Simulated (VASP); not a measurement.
# Os2Pt in VASP: further runs

Os2Pt is run at these levels: PBE; tasks: single point.

Everything below comes from runs of VASP 6.6.1. Logs are shortened: lines on timing, memory, paths and dates and some standing lists are left out, and cuts for length are marked.

## Step 1: The cell of the first run

The cell holds a slab with vacuum, 3 atoms: a = 2.772 Å, b = 2.772 Å, c = 14.920 Å, α = 90.00°, β = 90.00°, γ = 90.00°.

## Step 2: Single point, PBE

File INCAR:

```
SYSTEM = Os2Pt
PREC = Accurate
ENCUT = 520
EDIFF = 1E-7
ISMEAR = 0
SIGMA = 0.1
LREAL = .FALSE.
LASPH = .TRUE.
NELM = 80
ALGO = Normal
ISIF = 2
LWAVE = .FALSE.
LCHARG = .FALSE.
LDIPOL = .TRUE.
IDIPOL = 3
DIPOL = 0.5 0.5 0.500
GGA = PE
NBANDS = 20
```

File KPOINTS:

```
regular mesh
0
G
  10 10 1
  0 0 0
```

File POSCAR:

```
Os2Pt
1.0
    2.7718600000      0.0000000000      0.0000000000
    0.0000000000      2.7718600000      0.0000000000
    0.0000000000      0.0000000000     14.9200000000
Os Pt
2 1
Direct
    0.0000000000      0.0000000000      0.3686327100
    0.0000000000      0.0000000000      0.6313672900
    0.5000000000      0.5000000000      0.5000000000
```

Potentials or basis: VASP PAW PBE potentials, release 64 (Os, Pt).

Started as:

```
$ cat potpaw_PBE.64/Os/POTCAR potpaw_PBE.64/Pt/POTCAR > POTCAR
$ mpirun -np 1 vasp_std > vasp.out
```

OUTCAR:

```text
SYSTEM = Os2Pt
   PREC = Accurate
   ENCUT = 520
   EDIFF = 1E-7
   ISMEAR = 0
   LREAL = .FALSE.
   LASPH = .TRUE.
   NELM = 80
   ISIF = 2
   GGA = PE

 ion  position               nearest neighbor table
   1  0.000  0.000  0.369-   3 2.77   3 2.77   3 2.77   3 2.77
   2  0.000  0.000  0.631-   3 2.77   3 2.77   3 2.77   3 2.77
   3  0.500  0.500  0.500-   1 2.77   2 2.77   1 2.77   2 2.77   1 2.77   2 2.77   1 2.77   2 2.77

  LATTYP: Found a simple tetragonal cell.
 ALAT       =     2.7718600000
 C/A-ratio  =     5.3826672343

  Lattice vectors:

 A1 = (   2.7718600000,   0.0000000000,   0.0000000000)
 A2 = (   0.0000000000,   2.7718600000,   0.0000000000)
 A3 = (   0.0000000000,   0.0000000000,  14.9200000000)

Analysis of symmetry for initial positions (statically):
=====================================================================
 Subroutine PRICEL returns:
 Original cell was already a primitive cell.

 Routine SETGRP: Setting up the symmetry group for a
 simple tetragonal supercell.

 Subroutine GETGRP returns: Found 16 space group operations
 (whereof 16 operations were pure point group operations)
 out of a pool of 16 trial point group operations.

The static configuration has the point symmetry D_4h.

Analysis of symmetry for dynamics (positions and initial velocities):
=====================================================================
 Subroutine PRICEL returns:
 Original cell was already a primitive cell.

 Routine SETGRP: Setting up the symmetry group for a
 simple tetragonal supercell.

 Subroutine GETGRP returns: Found 16 space group operations
 (whereof 16 operations were pure point group operations)
 out of a pool of 16 trial point group operations.

The dynamic configuration has the point symmetry D_4h.

 Subroutine INISYM returns: Found 16 space group operations
 (whereof 16 operations are pure point group operations),
 and found     1 'primitive' translations

----------------------------------------------------------------------------------------

                                     Primitive cell

  volume of cell :     114.6335

  direct lattice vectors                    reciprocal lattice vectors
     2.771860000  0.000000000  0.000000000     0.360768581  0.000000000  0.000000000
     0.000000000  2.771860000  0.000000000     0.000000000  0.360768581  0.000000000
     0.000000000  0.000000000 14.920000000     0.000000000  0.000000000  0.067024129

  length of vectors
     2.771860000  2.771860000 14.920000000     0.360768581  0.360768581  0.067024129

  position of ions in fractional coordinates (direct lattice)
     0.000000000  0.000000000  0.368632710
     0.000000000  0.000000000  0.631367290
     0.500000000  0.500000000  0.500000000

  ion indices of the primitive-cell ions
   primitive index   ion index
                 1           1
                 2           2
                 3           3

----------------------------------------------------------------------------------------

 KPOINTS: regular mesh

Automatic generation of k-mesh.
 Grid dimensions read from file:
 generate k-points for:   10   10    1

 Generating k-lattice:

  Cartesian coordinates                     Fractional coordinates (reciprocal lattice)
     0.036076858  0.000000000  0.000000000     0.100000000  0.000000000  0.000000000
     0.000000000  0.036076858  0.000000000     0.000000000  0.100000000  0.000000000
     0.000000000  0.000000000  0.067024129     0.000000000  0.000000000  1.000000000

  Length of vectors
     0.036076858  0.036076858  0.067024129

  Shift w.r.t. Gamma in fractional coordinates (k-lattice)
     0.000000000  0.000000000  0.000000000

 Subroutine IBZKPT returns following result:
 ===========================================

 Found     21 irreducible k-points:

 Following reciprocal coordinates:
            Coordinates               Weight
  0.000000  0.000000  0.000000      1.000000
  0.100000  0.000000  0.000000      4.000000
  0.200000  0.000000  0.000000      4.000000
  0.300000  0.000000  0.000000      4.000000
  0.400000  0.000000  0.000000      4.000000
  0.500000  0.000000  0.000000      2.000000
[... 13 lines left out ...]
  0.500000  0.400000  0.000000      4.000000
  0.500000  0.500000  0.000000      1.000000
   k-points           NKPTS =     21   k-points in BZ     NKDIM =     21   number of bands    NBANDS=     20
   number of dos      NEDOS =    301   number of ions     NIONS =      3
   total plane-waves  NPLWV =  64512
   dimension x,y,z NGX =    24 NGY =   24 NGZ =  112
   dimension x,y,z NGXF=    48 NGYF=   48 NGZF=  224
   ions per type =               2   1
   NGX,Y,Z   is equivalent  to a cutoff of  14.39, 14.39, 12.48 a.u.
   NGXF,Y,Z  is equivalent  to a cutoff of  28.79, 28.79, 24.96 a.u.
 SYSTEM =  Os2Pt
   PREC   = accura    normal or accurate (medium, high low for compatibility)
   ISTART =      0    job   : 0-new  1-cont  2-samecut
   ICHARG =      2    charge: 1-file 2-atom 10-const
[... 93 lines left out ...]
      2      -5.6204      2.00000
      3      -5.6114      2.00000
      4      -4.9794      2.00000
      5      -3.3639      2.00000
      6      -2.6211      2.00000
[... 12 lines left out ...]
     19       4.7578      0.00000
     20       6.2163      0.00000

 k-point     4 :       0.3000    0.0000    0.0000
  band No.  band energies     occupation
      1      -7.0812      2.00000
      2      -5.7139      2.00000
      3      -5.1851      2.00000
      4      -4.1527      2.00000
      5      -2.9510      2.00000
      6      -2.5631      2.00000
[... 12 lines left out ...]
     19       6.0738      0.00000
     20       6.9503      0.00000

 k-point     5 :       0.4000    0.0000    0.0000
  band No.  band energies     occupation
      1      -6.5368      2.00000
      2      -5.9451      2.00000
      3      -4.5937      2.00000
      4      -3.7604      2.00000
      5      -2.9053      2.00000
      6      -2.7749      2.00000
[... 12 lines left out ...]
     19       5.7142      0.00000
     20       6.5296      0.00000

 k-point     6 :       0.5000    0.0000    0.0000
  band No.  band energies     occupation
      1      -6.3815      2.00000
      2      -6.0446      2.00000
      3      -4.1290      2.00000
      4      -3.8836      2.00000
      5      -3.0455      2.00000
      6      -2.8442      2.00000
[... 12 lines left out ...]
     19       5.7857      0.00000
     20       5.8292      0.00000

 k-point     7 :       0.1000    0.1000    0.0000
  band No.  band energies     occupation
      1      -8.3117      2.00000
      2      -5.7017      2.00000
      3      -5.6633      2.00000
      4      -5.5279      2.00000
      5      -3.6887      2.00000
      6      -2.8388      2.00000
[... 12 lines left out ...]
     19       3.9713      0.00000
     20       5.8451      0.00000
[... 208 lines left out ...]
 k-point    17 :       0.4000    0.3000    0.0000
  band No.  band energies     occupation
      1      -5.5987      2.00000
      2      -5.3237      2.00000
      3      -5.0604      2.00000
      4      -4.8689      2.00000
      5      -3.4911      2.00000
      6      -3.1604      2.00000
[... 12 lines left out ...]
     19       6.8812      0.00000
     20       8.9555      0.00000

 k-point    18 :       0.5000    0.3000    0.0000
  band No.  band energies     occupation
      1      -5.6386      2.00000
      2      -5.4804      2.00000
      3      -5.1283      2.00000
      4      -4.9076      2.00000
      5      -3.5645      2.00000
      6      -3.2884      2.00000
[... 12 lines left out ...]
     19       6.6651      0.00000
     20       7.6645      0.00000

 k-point    19 :       0.4000    0.4000    0.0000
  band No.  band energies     occupation
      1      -5.9771      2.00000
      2      -5.3319      2.00000
      3      -5.2976      2.00000
      4      -5.2483      2.00000
      5      -3.6900      2.00000
      6      -2.7598      2.00000
[... 12 lines left out ...]
     19       7.0490      0.00000
     20       9.5961      0.00000

 k-point    20 :       0.5000    0.4000    0.0000
  band No.  band energies     occupation
      1      -6.1256      2.00000
      2      -5.4692      2.00000
      3      -5.3443      2.00000
      4      -5.3370      2.00000
      5      -3.8775      2.00000
      6      -2.8449      2.00000
[... 12 lines left out ...]
     19       7.4522      0.00000
     20       8.2147      0.00000

 k-point    21 :       0.5000    0.5000    0.0000
  band No.  band energies     occupation
      1      -6.2943      2.00000
      2      -5.4866      2.00000
      3      -5.4866      2.00000
      4      -5.4623      2.00000
      5      -4.0839      2.00000
      6      -2.5359      2.00000
[... 12 lines left out ...]
     19       8.1019      0.00000
     20       8.1019      0.00000

------------------------ aborting loop because EDIFF is reached ----------------------------------------

 vacuum level on the upper side and lower side of the slab       (xc-potential included)        -0.342        -0.342

  FORCE on cell =-STRESS in cart. coord.  units (eV):
  Direction    XX          YY          ZZ          XY          YZ          ZX
  --------------------------------------------------------------------------------------
  -------------------------------------------------------------------------------------
  Total       -8.2969588     -8.2969588     -2.0709576      0.0000000      0.0000000     -0.0000000
  in kB     -115.9626449   -115.9626449    -28.9447885      0.0000000      0.0000000     -0.0000000
  external PRESSURE =     -86.9566927 kB  Pullay stress =       0.0000000 kB

 VOLUME and BASIS-vectors are now :
 -----------------------------------------------------------------------------
  energy-cutoff  :      520.00
  volume of cell :      114.63
      direct lattice vectors                 reciprocal lattice vectors
     2.771860000  0.000000000  0.000000000     0.360768581  0.000000000  0.000000000
     0.000000000  2.771860000  0.000000000     0.000000000  0.360768581  0.000000000
     0.000000000  0.000000000 14.920000000     0.000000000  0.000000000  0.067024129

 POSITION                                       TOTAL-FORCE (eV/Angst)
 -----------------------------------------------------------------------------------
      0.00000      0.00000      5.50000         0.000000      0.000000      0.517301
      0.00000      0.00000      9.42000         0.000000      0.000000     -0.517301
      1.38593      1.38593      7.46000         0.000000     -0.000000      0.000000
 -----------------------------------------------------------------------------------
    total drift:                                0.000000      0.000000     -0.000000

  FREE ENERGIE OF THE ION-ELECTRON SYSTEM (eV)
  ---------------------------------------------------
  free  energy   TOTEN  =       -24.0651393083 eV

  energy  without entropy=      -24.0365435770  energy(sigma->0) =      -24.05084144

 vacuum level on the upper side and lower side of the slab         5.564         5.564
```

Run time: 84 s. Hardware: 1 thread of Intel Xeon Platinum 8488C (Sapphire Rapids), shared host; peak memory 0.27 GiB.

What came out:

- Free energy: -24.0651 eV
- Largest force: 0.517 eV/Å
- Band gap on the k mesh: zero (bands 13 and 14 overlap by 1.40 eV)

Forces on the atoms (eV/Å):
```
Os   0.000  0.000  0.517
Os   0.000  0.000 -0.517
Pt   0.000  0.000  0.000
```

Caveat: spin-orbit coupling is left out, which moves the levels of the heavy elements.

## Step 3: Single point, PBE

This run uses another cell than the first one.

File INCAR:

```
  ALGO = Normal
  DIPOL = 0.5 0.5 0.236
  EDIFF = 1E-6
  ENCUT = 520
  GGA = PE
  IDIPOL = 3
  ISIF = 2
  ISMEAR = 0
  LASPH = True
  LCHARG = False
  LDIPOL = True
  LREAL = False
  LWAVE = False
  NBANDS = 20
  NELM = 100
  PREC = Accurate
  SIGMA = 0.1
```

File KPOINTS:

```
k-points
0
Gamma
  10 10 1
```

File POSCAR:

```
Os2Pt
1.0
    2.6155619270      0.0000000000      0.0000000000
    0.0000000000      2.6155619270      0.0000000000
    0.0000000000      0.0000000000     31.6399998672
Os Pt
2 1
Direct
    0.0000000000      0.0000000000      0.1704791667
    0.0000000000      0.0000000000      0.3010758290
    0.5000000000      0.5000000000      0.2357774978
```

Potentials or basis: VASP PAW PBE potentials, release 64 (Os, Pt).

Started as:

```
$ cat potpaw_PBE.64/Os/POTCAR potpaw_PBE.64/Pt/POTCAR > POTCAR
$ mpirun -np 1 vasp_std > vasp.out
```

Run time: 2.6 min. Hardware: 1 thread of Intel Xeon Platinum 8488C (Sapphire Rapids), shared host; peak memory 0.34 GiB.

Results (log left out):

- Free energy: -24.5418 eV
- Largest force: 0.012 eV/Å
- Band gap on the k mesh: zero (bands 13 and 14 overlap by 1.65 eV)

Forces in eV/Å, atoms in the order of the input:
```
Os   0.000  0.000  0.012
Os   0.000  0.000 -0.012
Pt   0.000  0.000  0.000
```

Levels at points of the mesh, in eV from the Fermi level:
```
           k point  band 11  band 12  band 13  band 14  band 15  band 16
(0.00, 0.00, 0.00)    -0.84    -0.79     0.38     0.38     0.87     1.46
(0.50, 0.00, 0.00)    -0.65     0.26     0.59     0.73     0.92     1.44
(0.50, 0.50, 0.00)    -0.26     0.95     0.99     4.35     4.36     4.63
```

Caveat: spin-orbit coupling is left out, which moves the levels of the heavy elements.

## Step 4: Single point, PBE

This run uses another cell than the first one.

File INCAR:

```
SYSTEM = Os2Pt
PREC     = Accurate       ! precision mode
ENCUT    = 520            ! plane-wave cutoff, eV
EDIFF    = 1E-7           ! SCF threshold, eV
ISMEAR   = 1              ! smearing method
SIGMA    = 0.2            ! smearing width, eV
LREAL    = .FALSE.        ! projectors in reciprocal space
LASPH    = .TRUE.         ! aspherical terms in the spheres
NELM     = 80             ! most SCF steps
ALGO     = Normal         ! electronic algorithm
ISIF     = 2              ! what is computed and relaxed
LWAVE    = .FALSE.        ! write WAVECAR
LCHARG   = .FALSE.        ! write CHGCAR
LDIPOL   = .TRUE.       
IDIPOL   = 3            
DIPOL    = 0.5 0.5 0.236
GGA      = PE             ! functional
NBANDS   = 20             ! bands
```

File KPOINTS:

```
Automatic mesh
0
G
  12 12 1
  0 0 0
```

File POSCAR:

```
Os2Pt
1.0
    2.6021033554      0.0000000000      0.0000000000
    0.0000000000      2.6021033554      0.0000000000
    0.0000000000      0.0000000000     31.6399998672
Os Pt
2 1
Direct
    0.0000000000      0.0000000000      0.1696164383
    0.0000000000      0.0000000000      0.3019385574
    0.5000000000      0.5000000000      0.2357774978
```

Started as:

```
$ cat potpaw_PBE.64/Os/POTCAR potpaw_PBE.64/Pt/POTCAR > POTCAR
$ mpirun -np 1 vasp_std > vasp.out
```

It took 4.3 min on 1 thread of Intel Xeon Platinum 8488C (Sapphire Rapids), shared host; peak memory 0.36 GiB.

Results (log left out):

```yaml
Free_energy: -24.5204 eV
Largest_force: 0.007 eV/Å
Band_gap_on_the_k_mesh: zero (bands 13 and 14 overlap by 1.83 eV)
```

Forces in eV/Å, atoms in the order of the input:
```
Os   0.000  0.000  0.007
Os   0.000  0.000 -0.007
Pt   0.000  0.000  0.000
```

Levels at points of the mesh, in eV from the Fermi level:
| k point | band 11 | band 12 | band 13 | band 14 | band 15 | band 16 |
| --- | --- | --- | --- | --- | --- | --- |
| (0.00, 0.00, 0.00) | -0.85 | -0.74 | 0.37 | 0.37 | 0.73 | 1.40 |
| (0.50, 0.00, 0.00) | -0.78 | 0.11 | 0.55 | 0.63 | 0.92 | 1.38 |
| (0.50, 0.50, 0.00) | -0.29 | 0.93 | 1.07 | 4.32 | 4.32 | 4.64 |

Caveat: spin-orbit coupling is left out, which moves the levels of the heavy elements.

## Step 5: Single point, PBE

This run uses another cell than the first one.

File INCAR:

```
SYSTEM = Os2Pt
PREC     = Accurate       ! precision mode
ENCUT    = 520            ! plane-wave cutoff, eV
EDIFF    = 1E-6           ! SCF threshold, eV
ISMEAR   = 1              ! smearing method
SIGMA    = 0.2            ! smearing width, eV
LREAL    = .False.        ! projectors in reciprocal space
LASPH    = .True.         ! aspherical terms in the spheres
NELM     = 80             ! most SCF steps
ALGO     = Normal         ! electronic algorithm
ISIF     = 2              ! what is computed and relaxed
LWAVE    = .False.        ! write WAVECAR
LCHARG   = .False.        ! write CHGCAR
LDIPOL   = .True.       
IDIPOL   = 3            
DIPOL    = 0.5 0.5 0.236
GGA      = PE             ! functional
NBANDS   = 20             ! bands
```

File KPOINTS:

```
Automatic mesh
0
Gamma
  12 12 1
  0 0 0
```

File POSCAR:

```
Os2Pt
1.0
    2.6155619270      0.0000000000      0.0000000000
    0.0000000000      2.6155619270      0.0000000000
    0.0000000000      0.0000000000     31.6399998672
Os Pt
2 1
Direct
    0.0000000000      0.0000000000      0.1704791667
    0.0000000000      0.0000000000      0.3010758290
    0.5000000000      0.5000000000      0.2357774978
```

Started as:

```
$ cat potpaw_PBE.64/Os/POTCAR potpaw_PBE.64/Pt/POTCAR > POTCAR
$ mpirun -np 1 vasp_std > vasp.out
```

It took 3.3 min on 1 thread of Intel Xeon Platinum 8488C (Sapphire Rapids), shared host; peak memory 0.37 GiB.

It converged, with:

```yaml
Free_energy: -24.5154 eV
Largest_force: 0.083 eV/Å
Band_gap_on_the_k_mesh: zero (bands 13 and 14 overlap by 1.72 eV)
```

Forces in eV/Å, atoms in the order of the input:
```
Os   0.000  0.000 -0.083
Os   0.000  0.000  0.083
Pt   0.000  0.000  0.000
```

Levels at points of the mesh, in eV from the Fermi level:
```csv
k point,band 11,band 12,band 13,band 14,band 15,band 16
"(0.00, 0.00, 0.00)",-0.87,-0.82,0.31,0.31,0.82,1.40
"(0.50, 0.00, 0.00)",-0.79,0.15,0.55,0.62,0.85,1.37
"(0.50, 0.50, 0.00)",-0.29,0.92,0.95,4.20,4.20,4.55
```

Caveat: spin-orbit coupling is left out, which moves the levels of the heavy elements.

## Step 6: Overview

| cell | k mesh | smearing | gap on the mesh (eV) | largest force (eV/Å) |
| --- | --- | --- | --- | --- |
| a = 2.772, b = 2.772, c = 14.920 Å, 3 atoms, atomic positions A | 10 × 10 × 1 | gaussian 0.1 eV | none | 0.52 |
| a = 2.616, b = 2.616, c = 31.640 Å, 3 atoms, atomic positions B | 10 × 10 × 1 | gaussian 0.1 eV | none | 0.01 |
| a = 2.602, b = 2.602, c = 31.640 Å, 3 atoms, atomic positions C | 12 × 12 × 1 | methfessel-paxton 0.2 eV | none | 0.01 |
| a = 2.616, b = 2.616, c = 31.640 Å, 3 atoms, atomic positions B | 12 × 12 × 1 | methfessel-paxton 0.2 eV | none | 0.08 |

Alike in all rows: task single point; level PBE; potentials or basis VASP PAW PBE potentials, release 64 (Os, Pt); no spin polarisation; cutoff (eV) 520.

Caveats: spin-orbit coupling is left out, which moves the levels of the heavy elements.

Total energies depend on the potentials used, so only differences within one code and one set of settings carry meaning.
